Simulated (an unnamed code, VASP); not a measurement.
# Cross-check of NiGe between VASP and the unnamed code

Wanted: the spread between two codes on one cell, functional and k mesh. The structure shown is the end of the unnamed-code relaxation below.

Main program and level: unnamed code; plane waves, with VASP 6.6.1 beside it; PBEsol.

## Step 1: Set-up

Symmetry: Pnma, No. 62, orthorhombic system. Conventional cell: a = 5.218 Å, b = 3.399 Å, c = 5.586 Å, α = 90.00°, β = 90.00°, γ = 90.00°. Ge has 6 Ni at 2.29 to 2.44 Å nearest. Nearest to Ni lie 6 Ge at 2.29 to 2.44 Å. Farther neighbours are not listed.

## Step 2: unnamed code: relaxation, PBEsol

The unnamed code runs on its PAW soft_1 files.

This run makes the geometry at which the two programs are then compared.

File input.yaml:

```yaml
crystal:
  lattice:
    - [5.3026664909, 0.0, 0.0]
    - [0.0, 3.4488286012, 0.0]
    - [0.0, 0.0, 5.7336075009]
  atoms:
    - { symbol: Ge, position: [0.3113835704, 0.75, 0.0889439519] }
    - { symbol: Ge, position: [0.1886164296, 0.25, 0.5889439519] }
    - { symbol: Ge, position: [0.8113835704, 0.75, 0.4110560481] }
    - { symbol: Ge, position: [0.6886164296, 0.25, 0.9110560481] }
    - { symbol: Ni, position: [0.0071331939, 0.25, 0.1891699932] }
    - { symbol: Ni, position: [0.4928668061, 0.75, 0.6891699932] }
    - { symbol: Ni, position: [0.5071331939, 0.25, 0.3108300068] }
    - { symbol: Ni, position: [0.9928668061, 0.75, 0.8108300068] }
kpoints:
  mp_grid: { grid: [8, 13, 8] }
scf:
  occupations: { method: fermi_dirac, width: 0.05 }
hamiltonian:
  xc: pbesol
  pseudopotentials: { kind: paw, paw: { folder: soft_1 }, xc_functional: pbe }
basis:
  ecutwfc: 600
output:
  forces: true
  stress: true
relax:
  f_tol: 0.005
  max_steps: 70
  cell: { stress_tol: 0.02, p_target: 10 }
```

The run is started by

```bash
$ dft run input.yaml --threads 4 --pin off --max-ram 10240MiB --backend cpu --events-out ev --progress --plain --runs-dir out
```

Numbers of over 12 decimals in the logs are rounded to 6 here.

The program printed:

```text
Engine: dft, aarch64-unknown-linux-gnu
Pseudopotentials: kind: paw
Pseudopotential: Ge, paw, valence charge 14, recommended cutoff 420 eV (normal), soft_1/Ge.paw
Pseudopotential: Ni, paw, valence charge 18, recommended cutoff 420 eV (normal), soft_1/Ni.paw
Functional definition: PBEsol
  exchange = pbesol_x
  correlation = pbesol_c
Crystal: 8 atoms, lattice volume = 104.856 Å³
Basis set: ecut = 600 eV, 3503 PW (Γ), exchange–correlation on 90×60×96 points (8 copies of the dense FFT grid, shifted against one another)
Bands: 77, of which v1, the nominal top of the filled ones, is band 64 counted from 1 (63 counted from 0)
Symmetry: 8 space group operations
Space group: Pnma (ITA 62), of the structure as read, at distance tolerance 4.7e-5 Å
k-points: 175 of 832
Non-local potential: Ge, projectors of the file, l = 0: 2, l = 1: 2, l = 2: 3, l = 3: 1
Non-local potential: Ni, projectors of the file, l = 0: 3, l = 1: 2, l = 2: 3, l = 3: 1
PAW form: soft (Blöchl's): semilocal exchange-correlation on the pseudo side does not see the compensation charge
PAW frozen core: Ge, regenerated for the run's functional, and the local potential with it (the file was generated under x = pbe(κ = 0.804, μ = 0.219515), c = pbe(β = 0.066725))
PAW frozen core: Ni, regenerated for the run's functional, and the local potential with it (the file was generated under x = pbe(κ = 0.804, μ = 0.219515), c = pbe(β = 0.066725))
PAW one-centre angular grid: Ge, 590 points (default); XC on 64 Gauss nodes
PAW one-centre angular grid: Ni, 590 points (default); XC on 64 Gauss nodes
Initial density: superposition of atomic densities (chi_scale 0.1, normalization cell, long waves kept (reshape's long-wave potential 0.00 eV rms))
Initial wavefunctions: pseudopotential atomic-orbital guess
Functional: x = pbesol(κ = 0.804, μ = 0.123457), c = pbesol(β = 0.046)
SCF iter   1: F=—  HF=-40240.764973 eV  |F-HF|=—  |Δ(HF+E_count)|=         —  Δρ=1.53e-1  dr2=2.34e1  ethr=3.10e-3  ⟨swp⟩=4.4  Hψ=51298  notcnv=0  defer=234
preconditioner: auto → Kerker (q_TF=auto, 2.821 Å⁻¹)  [metal: Δε(μ)=0.023 eV  Ē_g=16.532 eV  σ=0.050 eV  W_gap=0.12  n_scr=38 (ndim 8)  ℏωp=35.5 eV  f_vac=0.000  D(μ)=2.06/eV (n_scr^D=10)]
SCF iter   2: F=—  HF=-40238.051339 eV  |F-HF|=—  |Δ(HF+E_count)|=    2.71e0  Δρ=4.74e-2  dr2=4.03e0  ethr=3.10e-3  ⟨swp⟩=3.0  Hψ=21883  notcnv=0  defer=811
SCF iter   3: F=—  HF=-40237.138876 eV  |F-HF|=—  |Δ(HF+E_count)|=   9.12e-1  Δρ=2.37e-2  dr2=1.09e0  ethr=3.10e-3  ⟨swp⟩=2.1  Hψ=16858  notcnv=0  defer=789
SCF iter   4: F=—  HF=-40236.942692 eV  |F-HF|=—  |Δ(HF+E_count)|=   1.96e-1  Δρ=1.10e-2  dr2=7.43e-2  ethr=8.49e-4  ⟨swp⟩=2.4  Hψ=19003  notcnv=0  defer=785
SCF iter   5: F=—  HF=-40236.935932 eV  |F-HF|=—  |Δ(HF+E_count)|=   6.76e-3  Δρ=5.57e-3  dr2=2.97e-2  ethr=5.80e-5  ⟨swp⟩=2.8  Hψ=27014  notcnv=0  defer=781
SCF iter   6: F=—  HF=-40236.933508 eV  |F-HF|=—  |Δ(HF+E_count)|=   2.42e-3  Δρ=1.12e-3  dr2=1.70e-3  ethr=2.32e-5  ⟨swp⟩=2.0  Hψ=14081  notcnv=0  defer=781
SCF iter   7: F=—  HF=-40236.933286 eV  |F-HF|=—  |Δ(HF+E_count)|=   2.22e-4  Δρ=3.50e-4  dr2=1.38e-4  ethr=1.33e-6  ⟨swp⟩=2.0  Hψ=21364  notcnv=0  defer=781
SCF iter   8: F=—  HF=-40236.933108 eV  |F-HF|=—  |Δ(HF+E_count)|=   1.79e-4  Δρ=1.41e-4  dr2=2.49e-5  ethr=1.08e-7  ⟨swp⟩=2.0  Hψ=21091  notcnv=0  defer=781
SCF iter   9: F=—  HF=-40236.933120 eV  |F-HF|=—  |Δ(HF+E_count)|=   1.25e-5  Δρ=2.81e-5  dr2=5.75e-7  ethr=1.94e-8  ⟨swp⟩=2.2  Hψ=21489  notcnv=0  defer=781
SCF iter  10: F=-40236.933120 eV  HF=-40236.933120 eV  |F-HF|=1.30e-8  |Δ(HF+E_count)|=   1.84e-7  Δρ=6.28e-6  dr2=3.34e-8  ethr=7.81e-11  ⟨swp⟩=4.3  Hψ=48301  notcnv=0
SCF 1 converged in 10 iterations: F = -40236.933120 eV  dr2 = 3.34e-8
  greatest PAW one-centre occupation: 1.001 electrons in one spin orbital (limit 2), on the Ni atom at site 7 (counted from 0), in its partial waves of l = 1
relax step   1: F+E_penalty+E_count = -40236.93311986 eV  Δ(F+E_penalty+E_count) = +0.000e0 eV  max|allowed force component| = 3.315e-3 eV/Å  Δτ_max = 0.0000 Å  P = +0.001 GPa  Ω = 104.856 Å³  (10 SCF iters, dr2 threshold 1.00e-7 eV, accepted)
[...]
relax step   4: F+E_penalty+E_count = -40236.76283538 eV  Δ(F+E_penalty+E_count) = -6.360e-3 eV  max|allowed force component| = 5.854e-3 eV/Å  Δτ_max = 0.0012 Å  P = +10.013 GPa  Ω = 99.067 Å³  energy of the carried Pulay correction = +8.132e-4 eV  (6 SCF iters, dr2 threshold 2.13e-7 eV, accepted)
[...]
relax step   5: F+E_penalty+E_count = -40236.76269075 eV  Δ(F+E_penalty+E_count) = +1.446e-4 eV  max|allowed force component| = 5.391e-3 eV/Å  Δτ_max = 0.0017 Å  P = +9.990 GPa  Ω = 99.064 Å³  energy of the carried Pulay correction = +8.135e-4 eV  (6 SCF iters, dr2 threshold 2.85e-9 eV, rejected (line search))
[...]
relax step   6: F+E_penalty+E_count = -40236.76288627 eV  Δ(F+E_penalty+E_count) = -5.090e-5 eV  max|allowed force component| = 1.718e-4 eV/Å  Δτ_max = 0.0008 Å  P = +10.000 GPa  Ω = 99.067 Å³  energy of the carried Pulay correction = +8.131e-4 eV  (8 SCF iters, accepted)
[...]
relax step   7: F+E_penalty+E_count = -40236.76200627 eV  Δ(F+E_penalty+E_count) = +8.800e-4 eV  max|allowed force component| = 1.594e-4 eV/Å  Δτ_max = 0.0000 Å  P = +10.004 GPa  Ω = 99.067 Å³  stress off target by 4.37e-3 GPa  SCF on the basis re-selected at this cell (its energy is not comparable with the rows above)  (7 SCF iters)
basis re-selected at this cell: Δ(F+E_penalty+E_count) = +8.800e-4 eV, ΔP = +0.004 GPa vs the last step (what re-selecting the basis moved, of the pressure what is left beyond the Pulay correction that the steps carried, after the strain that the cell walked since its last selection, with what the two solves' SCF thresholds leave and, on support functions, any second-order correction that the steps lacked; it is no measure of the basis error at this ecutwfc). The dense FFT grid was sized anew with the basis: this SCF ran on 45×30×45 points, the steps before it on 45×30×48, so part of this shift can come from that change (see relax.cell in the input reference). [rest of the remark cut]
SCF converged after 7 iterations
Free energy (F): -40236.762006 eV
Harris-Foulkes:  -40236.762006 eV  (|F-HF|=0.00e0)
Internal energy: -40236.745336 eV  (E = F + TS)
E sigma→0 (E₀):  -40236.753671 eV
Entropy (-TS):   -0.016670 eV (-2.084 meV/atom)
Fermi energy:    16.877927 eV
--- Per-component energies (eV) ---
  E_band       = -1416.974923
  E_kinetic    = 1757.619988
  E_local      = -18968.041921  (includes V_loc(G=0)·N_el)
  E_nonlocal   = 420.101355
  E_hartree    = 9900.150706
  E_xc         = -744.250294
  E_vxc        = -857.053056  (∫ρ·V_xc dr)
  E_paw        = -14386.344475  (= ΣΔE_a)
  E_vpaw       = -3569.903862  (= ΣTr[D̂ρ^β])
  E_aug_tail   = 0.001035  (compensation charges beyond the density's cutoff)
  E_ewald      = -18220.442639
  E_core_change = 4.460908  (= ΣΔE_core)
  E_smearing   = -0.016670  (= −TS)
  E_closure    = -0.000000  (closes the sum)
  Σ components = -40236.762006   (vs F -40236.762006, Δ=0.00e0)
--- Forces (eV/Å), atoms counted from 1 ---
  atom   1  Ge     0.00006111     0.00000000     0.00006683
  atom   2  Ge    -0.00006111    -0.00000000     0.00006683
  atom   3  Ge     0.00006111     0.00000000    -0.00006683
  atom   4  Ge    -0.00006111    -0.00000000    -0.00006683
  atom   5  Ni    -0.00001907     0.00000000    -0.00015940
  atom   6  Ni     0.00001907     0.00000000    -0.00015940
  atom   7  Ni    -0.00001907    -0.00000000     0.00015940
  atom   8  Ni     0.00001907    -0.00000000     0.00015940
  max |Σ_I F_I| component: 6.94e-18 eV/Å
--- Stress (GPa, compression-positive) ---
       10.004367      -0.000000       0.000000
       -0.000000      10.004278       0.000000
        0.000000       0.000000      10.003877
  P = ⅓ Tr σ = 10.0042 GPa (100.042 kbar)
--- Relaxed structure (6 steps of the walk, 5 accepted, 1 SCFs on fresh bases) ---
  F+E_penalty+E_count = -40236.76200627 eV   max|allowed force component| = 1.594e-4 eV/Å   (the final SCF, on the basis selected at the relaxed cell)
  cell:  # Å, volume = 99.0674 Å³
    - [5.218225, 0, 0]
    - [0, 3.398863, 0]
    - [0, 0, 5.585655]
  atoms:
    - { symbol: Ge, position: [0.315093, 0.750000, 0.090680] }
    - { symbol: Ge, position: [0.184907, 0.250000, 0.590680] }
    - { symbol: Ge, position: [0.815093, 0.750000, 0.409320] }
    - { symbol: Ge, position: [0.684907, 0.250000, 0.909320] }
    - { symbol: Ni, position: [0.00965046, 0.250000, 0.185788] }
    - { symbol: Ni, position: [0.490350, 0.750000, 0.685788] }
    - { symbol: Ni, position: [0.509650, 0.250000, 0.314212] }
    - { symbol: Ni, position: [0.990350, 0.750000, 0.814212] }
```

The job ended after 3.3 min (4 threads of Arm Neoverse V2, shared host; peak memory 1.8 GiB).

Reading the cycles: dr2 is the Hartree energy of the density residual (eV), the measure of convergence; HF is the Harris–Foulkes estimate of the energy, which meets the free energy F at convergence.

## Step 3: VASP: single point, PBEsol

The same cell, functional, mesh and smearing now go to VASP, with its own data sets.

Lines of VASP's logs that name or quote its potential files are left out.

File INCAR:

```
SYSTEM = NiGe
PREC = Accurate
ENCUT = 600
EDIFF = 1E-06
NELM = 120
ISMEAR = -1
SIGMA = 0.05
LREAL = .FALSE.
ALGO = Normal
GGA = PS
NBANDS = 59
LASPH = .TRUE.
LORBIT = 11
LWAVE = .FALSE.
LCHARG = .FALSE.
ISIF = 2
GGA_COMPAT = .FALSE.
KPAR = 2
```

File POSCAR:

```
NiGe
1.0
    5.2182251846      0.0000000000      0.0000000000
    0.0000000000      3.3988628968      0.0000000000
    0.0000000000      0.0000000000      5.5856547199
Ge Ni
4 4
Direct
    0.3150929112      0.7500000000      0.0906802018
    0.1849070888      0.2500000000      0.5906802018
    0.8150929112      0.7500000000      0.4093197982
    0.6849070888      0.2500000000      0.9093197982
    0.0096504565      0.2500000000      0.1857879625
    0.4903495435      0.7500000000      0.6857879625
    0.5096504565      0.2500000000      0.3142120375
    0.9903495435      0.7500000000      0.8142120375
```

File KPOINTS:

```
Automatic mesh
0
Gamma
8 13 8
0 0 0
```

PAW data sets: Ge_d and Ni (PBE family, release 64).

The run is started by

```bash
$ mpirun -np 2 vasp_std
```

The program printed:

```text
[banner, memory and clock lines left out]
running    2 mpi-ranks, on    1 nodes
 distrk:  each k-point on    1 cores,    2 groups
 distr:  one band on    1 cores,    1 groups

 POSCAR found type information on POSCAR GeNi
 POSCAR found :  2 types and       8 ions
|                                                                             |
|               ----> ADVICE to this user running VASP <----                  |
|                                                                             |
|     You enforced a specific xc type in the INCAR file but a different       |
|     [... a line on the potential file left out ...]
|     I HOPE YOU KNOW WHAT YOU ARE DOING!                                     |
|                                                                             |

 LDA part: xc-table for (Slater+PW92), standard interpolation
 POSCAR, INCAR and KPOINTS ok, starting setup
 FFT: planning ... GRIDC
 FFT: planning ... GRID_SOFT
 FFT: planning ... GRID
 WAVECAR not read
 entering main loop
       N       E                     dE             d eps       ncg     rms          rms(c)
DAV:   1     0.108271444012E+04    0.10827E+04   -0.43397E+04 24510   0.478E+03
DAV:   2     0.185260310442E+03   -0.89745E+03   -0.85259E+03 20650   0.106E+03
DAV:   3    -0.345496296078E+02   -0.21981E+03   -0.20947E+03 20674   0.295E+02
DAV:   4    -0.525157159011E+02   -0.17966E+02   -0.17625E+02 22841   0.959E+01
DAV:   5    -0.529859616547E+02   -0.47025E+00   -0.46883E+00 22658   0.176E+01    0.252E+01
DAV:   6    -0.589832047465E+02   -0.59972E+01   -0.83794E+01 24531   0.985E+01    0.312E+01
DAV:   7    -0.471166456875E+02    0.11867E+02   -0.30641E+01 22367   0.677E+01    0.337E+00
DAV:   8    -0.472111998387E+02   -0.94554E-01   -0.34757E+00 24199   0.124E+01    0.352E+00
DAV:   9    -0.471154661955E+02    0.95734E-01   -0.69782E-01 23756   0.824E+00    0.672E-01
DAV:  10    -0.471139615494E+02    0.15046E-02   -0.52851E-02 22093   0.247E+00    0.325E-01
DAV:  11    -0.471136254711E+02    0.33608E-03   -0.52889E-03 29109   0.520E-01    0.123E-01
DAV:  12    -0.471136563369E+02   -0.30866E-04   -0.32130E-04 28080   0.151E-01    0.386E-02
DAV:  13    -0.471136478477E+02    0.84892E-05   -0.37208E-05 25551   0.729E-02    0.603E-03
DAV:  14    -0.471136473492E+02    0.49850E-06   -0.85219E-06 19705   0.182E-02
   1 F= -.47113647E+02 E0= -.47105343E+02  d E =-.166095E-01
```

OUTCAR, selected parts (step 3):

```text
ion  position               nearest neighbor table
   1  0.315  0.750  0.091-   8 2.29   7 2.34   7 2.34   5 2.39   5 2.39   6 2.44   4 2.76   4 2.76

  LATTYP: Found a simple orthorhombic cell.
 ALAT       =     3.3988628968
 B/A-ratio  =     1.5352855773
 C/A-ratio  =     1.6433892421

 Subroutine GETGRP returns: Found  8 space group operations
 (whereof  2 operations were pure point group operations)

The static configuration has the point symmetry S_2 .
 The point group associated with its full space group is D_2h.

 Found    175 irreducible k-points:

   k-points           NKPTS =    175   k-points in BZ     NKDIM =    175   number of bands    NBANDS=     59

   dimension x,y,z NGX =    42 NGY =   28 NGZ =   48
   dimension x,y,z NGXF=    84 NGYF=   56 NGZF=   96

   ENCUT  =  600.0 eV  44.10 Ry    6.64 a.u.  10.42  6.79 11.16*2*pi/ulx,y,z

   NELECT =      96.0000    total number of electrons

 k-points in reciprocal lattice and weights: Automatic mesh
   0.00000000  0.00000000  0.00000000       0.001
   0.12500000  0.00000000  0.00000000       0.002
   0.25000000  0.00000000  0.00000000       0.002
   0.37500000  0.00000000  0.00000000       0.002
   0.50000000  0.00000000  0.00000000       0.001
   0.00000000  0.07692308  0.00000000       0.002
   0.12500000  0.07692308  0.00000000       0.005
   0.25000000  0.07692308  0.00000000       0.005
   0.37500000  0.07692308  0.00000000       0.005
[...]
0.37500000  0.46153846  0.50000000       0.005
   0.50000000  0.46153846  0.50000000       0.002

 average (electrostatic) potential at core
       1 -69.1527       2 -69.1527       3 -69.1527       4 -69.1527       5 -81.7878
       6 -81.7878       7 -81.7878       8 -81.7878

 E-fermi :   9.8830

 k-point     1 :       0.0000    0.0000    0.0000
  band No.  band energies     occupation
    ...
     44       7.9732      2.00000
     45       8.2261      2.00000
     46       8.6533      2.00000
     47       8.7670      2.00000
     48       8.9534      2.00000
     49      10.6865      0.00000
     50      10.7426      0.00000
     51      14.0053      0.00000
     52      14.0080      0.00000
     53      14.3533      0.00000
    ...

 k-point     2 :       0.1250    0.0000    0.0000
  band No.  band energies     occupation
    ...
     44       8.0092      2.00000
     45       8.1790      2.00000
     46       8.6860      2.00000
     47       8.9463      2.00000
     48       8.9691      2.00000
     49      10.9716      0.00000
     50      11.1281      0.00000
     51      13.8085      0.00000
     52      14.0799      0.00000
     53      14.2233      0.00000
    ...

 k-point     3 :       0.2500    0.0000    0.0000
  band No.  band energies     occupation
    ...
     44       8.0460      2.00000
     45       8.1035      2.00000
     46       8.4770      2.00000
     47       9.2040      2.00000
     48       9.5738      1.99588
     49      11.5417      0.00000
     50      12.1760      0.00000
     51      13.1394      0.00000
     52      13.5742      0.00000
     53      14.2464      0.00000
    ...

  Total        6.3088879      6.2459599      6.2772876      0.0000000      0.0000000      0.0000000
  in kB      102.0311654    101.0134543    101.5201049      0.0000000      0.0000000      0.0000000
  external PRESSURE =     101.5215749 kB  Pullay stress =       0.0000000 kB

  energy-cutoff  :      600.00
  volume of cell :       99.07
      direct lattice vectors                 reciprocal lattice vectors
     5.218225185  0.000000000  0.000000000     0.191636038  0.000000000  0.000000000
     0.000000000  3.398862897  0.000000000     0.000000000  0.294216045  0.000000000
     0.000000000  0.000000000  5.585654720     0.000000000  0.000000000  0.179030042

 POSITION                                       TOTAL-FORCE (eV/Angst)
 -----------------------------------------------------------------------------------
      1.64423      2.54915      0.50651        -0.004115     -0.000000      0.003500
      0.96489      0.84972      3.29934         0.004115      0.000000      0.003500
      4.25334      2.54915      2.28632        -0.004115      0.000000     -0.003500
      3.57400      0.84972      5.07915         0.004115     -0.000000     -0.003500
      0.05036      0.84972      1.03775         0.006223      0.000000     -0.001734
      2.55875      2.54915      3.83057        -0.006223      0.000000     -0.001734
      2.65947      0.84972      1.75508         0.006223      0.000000      0.001734
      5.16787      2.54915      4.54791        -0.006223      0.000000      0.001734
 -----------------------------------------------------------------------------------
    total drift:                               -0.000000     -0.000000      0.000000

  FREE ENERGIE OF THE ION-ELECTRON SYSTEM (eV)
  ---------------------------------------------------
  free  energy   TOTEN  =       -47.1136473492 eV

  energy  without entropy=      -47.0970378299  energy(sigma->0) =      -47.10534259

 total charge
# of ion       s       p       d       tot
------------------------------------------
    1        1.136   1.263  10.114  12.513
    2        1.136   1.263  10.114  12.513
    3        1.136   1.263  10.114  12.513
    4        1.136   1.263  10.114  12.513
    5        0.489   0.615   8.492   9.596
    6        0.489   0.615   8.492   9.596
    7        0.489   0.615   8.492   9.596
    8        0.489   0.615   8.492   9.596
--------------------------------------------------
tot          6.500   7.511  74.425  88.436

[... 3 further parts left out ...]
```

This run has no spin polarisation, so a moment on Ni, if there is one, isn't seen.

## Step 4: Differences

Known differences besides the potentials themselves: the data sets hold 128 valence electrons in the unnamed code (on its PAW soft_1 files) and 96 in VASP; the unnamed code makes its cores anew for this functional, VASP keeps those of its PBE data sets; the unnamed code's pressure holds a Pulay correction, VASP's none. Total energies have different zeros and are not compared.

Compared:

| quantity | unnamed code | VASP | difference |
| --- | --- | --- | --- |
| pressure (GPa) | 10.00 | 10.15 | -0.15 |

The largest component of a force difference here is 6 meV/Å.

## Step 5: Summary of results

* difference in pressure (single point, PBEsol): -0.15 GPa

**Reading.** The difference in pressure is -0.15 GPa (single point, PBEsol), within the 1 GPa picked in this series as the mark of a large difference. The data sets hold unlike numbers of valence electrons (128 in the unnamed code and 96 in VASP), so part of the differences may come from the potentials. How closely two codes agree says nothing of how well the functional describes the real material.

[Lines on the potential files, build, host, timing and source positions are cut from VASP's logs without a mark.]

[Logs are printed without paths, hosts, clocks, repeated set-up lines and the standing remarks that a program may print on its own settings, such as how far it seeks lower states.]

[Hosts, paths, dates, database ids (printed as entryN), source tags and the programs' standing remarks are cut or masked in the printed files.]

[VASP runs that did not converge can be left out without a line of their own.]
